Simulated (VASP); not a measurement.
Input:

```yaml
crystal:
  lattice:
    - [0.00000, 2.82102, 2.82102]
    - [2.82102, 0.00000, 2.82102]
    - [2.82102, 2.82102, 0.00000]
  atoms:
    - { symbol: Ba, position: [0.00000, 0.00000, 0.00000] }
    - { symbol: O, position: [0.50000, 0.50000, 0.50000] }
```

These are PBEsol GGA, VASP's PBE PAW potentials (set 64) (plane waves; VASP) values and carry that method's errors. Settings: 520 eV cut-off, 8×8×8 Γ-centred mesh, Gaussian smearing of 0.050 eV, potentials Ba_sv O.

**Question.** The job: BaO (rock salt), 2 atoms, PBEsol, static run, 520 eV, 8×8×8 Γ-centred mesh. Roughly how much core time does it take on a busy server core?

**Answer.** About 10 core-seconds (one run on a shared machine, a rough figure). It had 29 irreducible k-points, 12 bands, up to 1243 plane waves and 15 electronic steps.

The compound is BaO in the rock salt structure. This cell is one point of a volume scan, at 1.06 of the reference volume.
